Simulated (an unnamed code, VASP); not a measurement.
# Cross-check of AlGaAs2 (GaAs/AlAs (001) superlattice, 6 and 6 atomic planes, on GaAs) between VASP and the unnamed code

One calculation is typed for both programs; each brings its own data sets. How far apart do they land? Of the first pair: The structure shown is the start of the unnamed-code relaxation below; VASP solves that cell, so the two are compared at the walk's first step.

Program: the unnamed code. Level of theory: plane waves, with VASP 6.6.1 beside it; PBE. Results are calculated unless marked as measured.

**1. Set-up**

The cell holds 48 atoms: 12 Ga, 24 As and 12 Al. Cell: a = 8.118 Å, b = 8.118 Å, c = 17.220 Å, α = 90.0°, β = 90.0°, γ = 90.0°. It derives from GaAs. Diamond or zinc-blende (001) planes, four atoms a plane, in-plane lattice constant that of GaAs (5.74 A); 6 planes of GaAs and 6 of AlAs, plane spacings from the elastic response (2 C12/C11 taken as 0.9); (so at first; earlier steps may have moved the atoms), displaced by a Gaussian of 0.015 A. Lattice constants are starting values near those of PBE. The structure's axis is c.

**2. The unnamed code: relaxation, PBE**

The unnamed code runs on its default PAW (the set named soft_2) files.

The two programs are compared at the cell with which this relaxation starts, whose forces are those of its first step.

input.yaml

```yaml
crystal:
  lattice:
    - [8.11759, 0.0, 0.0]
    - [0.0, 8.11759, 0.0]
    - [0.0, 0.0, 17.22]
  atoms:
    - { symbol: Ga, position: [0.99942, 0.00135, 0.00019] }
    - { symbol: As, position: [0.24834, 0.9954, 0.0844] }
    - { symbol: Ga, position: [0.25208, 0.2472, 0.16865] }
    - { symbol: As, position: [0.49921, 0.25486, 0.25135] }
    - { symbol: Ga, position: [0.24938, 0.75229, 0.16732] }
    - { symbol: As, position: [0.50024, 0.75014, 0.25069] }
    - { symbol: Ga, position: [0.50117, 0.0015, 0.00031] }
    - { symbol: As, position: [0.75335, 0.99749, 0.08321] }
    - { symbol: Ga, position: [0.00152, 0.99783, 0.3358] }
    - { symbol: As, position: [0.25132, 0.99967, 0.41851] }
    - { symbol: Al, position: [0.24892, 0.24726, 0.50213] }
    - { symbol: As, position: [0.50174, 0.25021, 0.58442] }
    - { symbol: Al, position: [0.24607, 0.74846, 0.50097] }
    - { symbol: As, position: [0.50043, 0.75256, 0.58398] }
    - { symbol: Ga, position: [0.49856, 0.00177, 0.33433] }
    - { symbol: As, position: [0.74747, 0.00225, 0.4173] }
    - { symbol: Al, position: [0.99896, 0.99809, 0.66781] }
    - { symbol: As, position: [0.25198, 0.99931, 0.7509] }
    - { symbol: Al, position: [0.24913, 0.25432, 0.83492] }
    - { symbol: As, position: [0.4989, 0.25098, 0.91749] }
    - { symbol: Al, position: [0.25079, 0.7486, 0.83347] }
    - { symbol: As, position: [0.50134, 0.75082, 0.91592] }
    - { symbol: Al, position: [0.50083, 0.99813, 0.66564] }
    - { symbol: As, position: [0.75032, 0.00176, 0.75094] }
    - { symbol: Ga, position: [0.50271, 0.50323, 0.00031] }
    - { symbol: As, position: [0.74881, 0.49991, 0.08235] }
    - { symbol: Ga, position: [0.74993, 0.74983, 0.16737] }
    - { symbol: As, position: [0.00202, 0.74607, 0.25148] }
    - { symbol: Ga, position: [0.749, 0.25147, 0.16737] }
    - { symbol: As, position: [0.99809, 0.25162, 0.25018] }
    - { symbol: Ga, position: [0.00097, 0.49891, 0.99958] }
    - { symbol: As, position: [0.25021, 0.50352, 0.08421] }
    - { symbol: Ga, position: [0.49996, 0.50307, 0.33446] }
    - { symbol: As, position: [0.74945, 0.49821, 0.41819] }
    - { symbol: Al, position: [0.75022, 0.74874, 0.49971] }
    - { symbol: As, position: [0.99974, 0.75021, 0.58409] }
    - { symbol: Al, position: [0.74824, 0.24802, 0.50096] }
    - { symbol: As, position: [0.00252, 0.25028, 0.58301] }
    - { symbol: Ga, position: [0.00119, 0.49917, 0.33647] }
    - { symbol: As, position: [0.24942, 0.49989, 0.41822] }
    - { symbol: Al, position: [0.50053, 0.5001, 0.66754] }
    - { symbol: As, position: [0.74959, 0.49898, 0.75023] }
    - { symbol: Al, position: [0.74781, 0.74902, 0.83303] }
    - { symbol: As, position: [0.9992, 0.74918, 0.91654] }
    - { symbol: Al, position: [0.75084, 0.24943, 0.83369] }
    - { symbol: As, position: [0.0005, 0.24942, 0.91654] }
    - { symbol: Al, position: [0.00066, 0.49686, 0.66807] }
    - { symbol: As, position: [0.24913, 0.49318, 0.75102] }
kpoints:
  mp_grid: { grid: [2, 2, 1] }
hamiltonian:
  xc: pbe
scf:
  occupations: { method: fermi_dirac, width: 0.025 }
output:
  forces: true
relax:
  f_tol: 0.04
  max_steps: 150
  cell: { fix: [a, b, alpha, beta, gamma] }
```

Launch:

```bash
> dft run input.yaml --threads 4 --pin off --max-ram 8192MiB --backend cpu --events-out ev --progress --plain --runs-dir out
```

Numbers of over 12 decimals in the logs are rounded to 6 here.

The log of the run:

```text
Engine: dft, aarch64-unknown-linux-gnu
Pseudopotentials: kind: paw
Pseudopotential: Ga, paw, valence charge 13, recommended cutoff 420 eV (normal), Ga.paw
Pseudopotential: As, paw, valence charge 15, recommended cutoff 420 eV (normal), As.paw
Pseudopotential: Al, paw, valence charge 3, recommended cutoff 420 eV (normal), Al.paw
Functional definition: PBE
  parameter kappa = 0.804
  parameter beta = 0.066725
  exchange = pbe_x(kappa = kappa, mu = beta*pi^2/3)
  correlation = pbe_c(beta = beta)
Crystal: 48 atoms, lattice volume = 1134.717 Å³
Basis set: ecut = 420 eV, 22201 PW (Γ), exchange–correlation on 120×120×240 points (8 copies of the dense FFT grid, shifted against one another)
Bands: 332, of which v1, the nominal top of the filled ones, is band 276 counted from 1 (275 counted from 0)
Symmetry: 1 space group operations
Space group: P1 (ITA 1), of the structure as read, at distance tolerance 1.0e-4 Å
k-points: 4
Non-local potential: Ga, projectors of the file, l = 0: 2, l = 1: 2, l = 2: 3, l = 3: 1
Non-local potential: As, projectors of the file, l = 0: 2, l = 1: 2, l = 2: 3, l = 3: 1
Non-local potential: Al, projectors of the file, l = 0: 2, l = 1: 2, l = 2: 1
PAW form: soft (Blöchl's): semilocal exchange-correlation on the pseudo side does not see the compensation charge
PAW one-centre angular grid: Ga, 590 points (default); XC on 64 Gauss nodes
PAW one-centre angular grid: As, 590 points (default); XC on 64 Gauss nodes
PAW one-centre angular grid: Al, 110 points (default); XC on 64 Gauss nodes
Initial density: superposition of atomic densities (neutral atoms: chi_scale 0, normalization atom), corrected by the library's trained network
Initial wavefunctions: pseudopotential atomic-orbital guess
Functional: x = pbe(κ = 0.804, μ = 0.219515), c = pbe(β = 0.066725)
SCF iter   1: F=—  HF=-168412.357484 eV  |F-HF|=—  |Δ(HF+E_count)|=         —  Δρ=1.53e-3  dr2=4.92e-2  ethr=1.77e-3  ⟨swp⟩=6.5  Hψ=4955  notcnv=0  defer=52
preconditioner: auto → Resta (q_TF=auto, 2.420 Å⁻¹)  ε∞=3.5  [insulator: Δε(μ)=0.825 eV  Ē_g=12.239 eV  σ=0.025 eV  W_gap=1.00  n_scr=256 (ndim 8)  ℏωp=19.5 eV  f_vac=0.047  D(μ)=0.00/eV (n_scr^D=0)  ε∞_Penn≈3.5]
SCF iter   2: F=—  HF=-168412.335437 eV  |F-HF|=—  |Δ(HF+E_count)|=   2.20e-2  Δρ=8.07e-4  dr2=1.10e-2  ethr=8.92e-6  ⟨swp⟩=2.0  Hψ=2158  notcnv=0  defer=124
SCF iter   3: F=—  HF=-168412.334729 eV  |F-HF|=—  |Δ(HF+E_count)|=   7.08e-4  Δρ=3.95e-4  dr2=2.41e-3  ethr=1.99e-6  ⟨swp⟩=2.0  Hψ=1750  notcnv=0  defer=124
SCF iter   4: F=—  HF=-168412.334542 eV  |F-HF|=—  |Δ(HF+E_count)|=   1.87e-4  Δρ=1.24e-4  dr2=3.23e-4  ethr=4.36e-7  ⟨swp⟩=2.0  Hψ=1750  notcnv=0  defer=124
SCF iter   5: F=—  HF=-168412.334703 eV  |F-HF|=—  |Δ(HF+E_count)|=   1.61e-4  Δρ=4.68e-5  dr2=6.23e-5  ethr=5.85e-8  ⟨swp⟩=2.0  Hψ=1510  notcnv=0  defer=124
SCF iter   6: F=—  HF=-168412.334916 eV  |F-HF|=—  |Δ(HF+E_count)|=   2.13e-4  Δρ=2.43e-5  dr2=1.13e-5  ethr=1.13e-8  ⟨swp⟩=2.0  Hψ=1750  notcnv=0  defer=124
SCF iter   7: F=—  HF=-168412.334920 eV  |F-HF|=—  |Δ(HF+E_count)|=   4.25e-6  Δρ=6.68e-6  dr2=6.11e-7  ethr=2.04e-9  ⟨swp⟩=2.0  Hψ=1750  notcnv=0  defer=124
SCF iter   8: F=-168412.334921 eV  HF=-168412.334921 eV  |F-HF|=6.03e-8  |Δ(HF+E_count)|=   1.40e-6  Δρ=2.31e-6  dr2=7.48e-8  ethr=1.81e-11  ⟨swp⟩=4.0  Hψ=4656  notcnv=0
SCF 1 converged in 8 iterations: F = -168412.334921 eV  dr2 = 7.48e-8
  greatest PAW one-centre occupation: 0.999 electrons in one spin orbital (limit 2), on the As atom at site 1 (counted from 0), in its partial waves of l = 2
relax step   1: F+E_penalty+E_count = -168412.33492145 eV  Δ(F+E_penalty+E_count) = +0.000e0 eV  max|allowed force component| = 6.017e-1 eV/Å  Δτ_max = 0.0000 Å  P = -0.025 GPa  Ω = 1134.717 Å³  fix = [a, b, alpha, beta, gamma]  reactions: a +0.364, b +0.233 GPa; alpha -0.006, beta +0.044, gamma +0.000 GPa/rad  (8 SCF iters, dr2 threshold 1.00e-7 eV, accepted)
Crystal: 48 atoms, lattice volume = 1124.619 Å³
Basis set: ecut = 420 eV, 22033 PW (Γ), exchange–correlation on 120×120×240 points (8 copies of the dense FFT grid, shifted against one another)
Initial density: handed on by an earlier stage of this run
Initial wavefunctions: those handed on with the density
iter 1 solved again at ethr=8.37e-6 eV; its pass at ethr=3.10e-3 eV (dr2=4.62e-2 eV) is discarded
SCF iter   1: F=—  HF=-168412.499575 eV  |F-HF|=—  |Δ(HF+E_count)|=         —  Δρ=2.64e-3  dr2=4.62e-2  ethr=8.37e-6  ⟨swp⟩=3.5  Hψ=5847  notcnv=0
preconditioner: auto → Resta (q_TF=auto, 2.423 Å⁻¹)  ε∞=3.5  [insulator: Δε(μ)=0.927 eV  Ē_g=12.292 eV  σ=0.025 eV  W_gap=1.00  n_scr=256 (ndim 8)  ℏωp=19.6 eV  f_vac=0.038  D(μ)=0.00/eV (n_scr^D=0)  ε∞_Penn≈3.5]
SCF iter   2: F=—  HF=-168412.493261 eV  |F-HF|=—  |Δ(HF+E_count)|=   6.31e-3  Δρ=1.38e-3  dr2=1.24e-2  ethr=8.37e-6  ⟨swp⟩=2.0  Hψ=1463  notcnv=0
[...]
basis re-selected at this cell: Δ(F+E_penalty+E_count) = +1.322e-3 eV, ΔP = -0.001 GPa vs the last step (what re-selecting the basis moved, of the pressure what is left beyond the Pulay correction that the steps carried, after the strain that the cell walked since its last selection, with what the two solves' SCF thresholds leave and, on support functions, any second-order correction that the steps lacked; it is no m [...]
SCF converged after 6 iterations
Free energy (F): -168412.501197 eV
Harris-Foulkes:  -168412.501197 eV  (|F-HF|=1.16e-10)
Internal energy: -168412.501197 eV  (E = F + TS)
E sigma→0 (E₀):  -168412.501197 eV
Fermi energy:    7.334502 eV
--- Per-component energies (eV) ---
  E_band       = -7225.675261
  E_kinetic    = 4134.090346
  E_local      = -88626.337408  (includes V_loc(G=0)·N_el)
  E_nonlocal   = -10866.912827
  E_hartree    = 45251.835389
  E_xc         = -3198.717621
  E_vxc        = -2935.272235  (∫ρ·V_xc dr)
  E_paw        = -73533.939699  (= ΣΔE_a)
  E_vpaw       = 565.086672  (= ΣTr[D̂ρ^β])
  E_aug_tail   = -0.001248  (compensation charges beyond the density's cutoff)
  E_ewald      = -41572.518130
  E_smearing   = -0.000000  (= −TS)
  E_closure    = 0.000000  (closes the sum)
  Σ components = -168412.501197   (vs F -168412.501197, Δ=0.00e0)
--- Forces (eV/Å), atoms counted from 1 ---
  atom   1  Ga    -0.00039489    -0.00002030    -0.00295367
  atom   2  As    -0.00002446     0.00154897     0.00238870
  atom   3  Ga     0.00041365     0.00006667    -0.00163159
  atom   4  As     0.00025721    -0.00168353    -0.00305888
  atom   5  Ga     0.00224994    -0.00126745     0.00165812
  atom   6  As    -0.00002660    -0.00134601     0.00106413
  atom   7  Ga    -0.00170609    -0.00051680    -0.00022656
  atom   8  As     0.00168412     0.00099560     0.00154203
  atom   9  Ga     0.00113285     0.00033421     0.00045195
  atom  10  As    -0.00149105    -0.00211933    -0.00272619
  atom  11  Al     0.00118248     0.00081468     0.00283179
  atom  12  As    -0.00024512     0.00020638    -0.00058091
  atom  13  Al     0.00171247     0.00180624     0.00260500
  atom  14  As     0.00002623    -0.00097535    -0.00037388
  atom  15  Ga    -0.00150864     0.00073296    -0.00001214
  atom  16  As     0.00044634    -0.00033973    -0.00447332
  atom  17  Al    -0.00080440     0.00190408     0.00115197
  atom  18  As    -0.00172489    -0.00178393     0.00008091
  atom  19  Al     0.00121142     0.00221415    -0.00251032
  atom  20  As     0.00177883    -0.00074938     0.00241710
  atom  21  Al     0.00226163     0.00050321    -0.00264639
  atom  22  As     0.00104147     0.00100259     0.00415926
  atom  23  Al     0.00044615     0.00173814     0.00037867
  atom  24  As     0.00051893    -0.00081830     0.00104810
[...]
atom  41  Al    -0.00240509     0.00007944    -0.00119361
  atom  42  As     0.00130168     0.00011587    -0.00026632
  atom  43  Al    -0.00202474     0.00036207    -0.00404389
  atom  44  As    -0.00016250     0.00028855     0.00304054
  atom  45  Al    -0.00140522     0.00015251    -0.00103556
  atom  46  As     0.00095625    -0.00048703     0.00273716
  atom  47  Al     0.00220453    -0.00010084     0.00147182
  atom  48  As    -0.00201225    -0.00135087    -0.00126345
  max |Σ_I F_I| component: 3.53e-7 eV/Å
--- Stress (GPa, compression-positive) ---
        0.594773       0.000000       0.000243
        0.000000       0.594946       0.000694
        0.000243       0.000694      -0.001059
  P = ⅓ Tr σ = 0.3962 GPa (3.962 kbar)
--- Relaxed structure (3 steps of the walk, 3 accepted, 1 SCFs on fresh bases) ---
  F+E_penalty+E_count = -168412.50119698 eV   max|allowed force component| = 4.473e-3 eV/Å   (the final SCF, on the basis selected at the relaxed cell)
  cell:  # Å, volume = 1126.7441 Å³
    - [8.11759, 0.0, 0]
    - [0.0, 8.11759, 0]
    - [0, 0, 17.099013]
  atoms:
    - { symbol: Ga, position: [1.000038, -0.000139676, 0.000431698] }
    - { symbol: As, position: [0.250086, 0.999826, 0.083883] }
    - { symbol: Ga, position: [0.250056, 0.249774, 0.167444] }
    - { symbol: As, position: [0.500095, 0.249885, 0.250918] }
    - { symbol: Ga, position: [0.249911, 0.749804, 0.167334] }
    - { symbol: As, position: [0.499958, 0.749945, 0.250834] }
    - { symbol: Ga, position: [0.500088, -0.000184934, 0.000342753] }
    - { symbol: As, position: [0.750008, 0.999827, 0.083909] }
    - { symbol: Ga, position: [4.291448837689513e-5, 0.999812, 0.334444] }
    - { symbol: As, position: [0.250090, 0.999802, 0.418391] }
    - { symbol: Al, position: [0.250015, 0.249781, 0.501081] }
    - { symbol: As, position: [0.500030, 0.249779, 0.584231] }
    - { symbol: Al, position: [0.249962, 0.749737, 0.501066] }
    - { symbol: As, position: [0.499976, 0.749739, 0.584218] }
    - { symbol: Ga, position: [0.500108, -0.000155051, 0.334425] }
    - { symbol: As, position: [0.750046, -0.000288416, 0.418418] }
    - { symbol: Al, position: [1.000084, 0.999765, 0.667404] }
    - { symbol: As, position: [0.250096, 0.999816, 0.750581] }
    - { symbol: Al, position: [0.249972, 0.249778, 0.833738] }
    - { symbol: As, position: [0.500003, 0.249851, 0.916413] }
    - { symbol: Al, position: [0.249985, 0.749800, 0.833720] }
    - { symbol: As, position: [0.500021, 0.749772, 0.916399] }
    - { symbol: Al, position: [0.500062, 0.999730, 0.667383] }
    - { symbol: As, position: [0.750055, -0.000226619, 0.750568] }
    - { symbol: Ga, position: [0.500183, 0.499827, 0.000415332] }
    - { symbol: As, position: [0.750151, 0.499852, 0.083908] }
    - { symbol: Ga, position: [0.750040, 0.749855, 0.167417] }
    - { symbol: As, position: [1.9251502477544486e-5, 0.749834, 0.250909] }
    - { symbol: Ga, position: [0.750096, 0.249850, 0.167402] }
    - { symbol: As, position: [1.000048, 0.249831, 0.250936] }
    - { symbol: Ga, position: [0.000125039, 0.499829, 1.000355] }
    - { symbol: As, position: [0.250111, 0.499725, 0.083886] }
    - { symbol: Ga, position: [0.500111, 0.499980, 0.334348] }
    - { symbol: As, position: [0.750045, 0.499758, 0.418364] }
    - { symbol: Al, position: [0.749995, 0.749678, 0.501093] }
    - { symbol: As, position: [0.999993, 0.749795, 0.584236] }
    - { symbol: Al, position: [0.749992, 0.249751, 0.501057] }
    - { symbol: As, position: [-5.023785812488137e-6, 0.249757, 0.584215] }
    - { symbol: Ga, position: [7.96605624518466e-5, 0.499862, 0.334447] }
    - { symbol: As, position: [0.250130, 0.499770, 0.418371] }
    - { symbol: Al, position: [0.500082, 0.499773, 0.667428] }
    - { symbol: As, position: [0.750053, 0.499808, 0.750604] }
    - { symbol: Al, position: [0.750085, 0.749811, 0.833752] }
    - { symbol: As, position: [1.000059, 0.749870, 0.916437] }
    - { symbol: Al, position: [0.750007, 0.249769, 0.833708] }
    - { symbol: As, position: [-3.1747223626257424e-5, 0.249797, 0.916416] }
    - { symbol: Al, position: [1.25779071712316e-5, 0.499765, 0.667396] }
    - { symbol: As, position: [0.250043, 0.499793, 0.750593] }
```

It took 2.3 min on 4 threads of Arm Neoverse V1, shared host; peak memory 6.3 GiB.

Reading the cycles: dr2 is the Hartree energy of the density residual (eV), the measure of convergence; HF is the Harris–Foulkes estimate of the energy, which meets the free energy F at convergence.

(Part 1 of 2 ends here.)

[Lines on the potential files, build, host, timing and source positions are cut from VASP's logs without a mark.]

[Logs are printed without paths, hosts, clocks, repeated set-up lines and the standing remarks that a program may print on its own settings, such as how far it seeks lower states.]

[Hosts, paths, dates, database ids (printed as entryN), source tags and the programs' standing remarks are cut or masked in the printed files.]

[VASP runs that did not converge can be left out without a line of their own.]
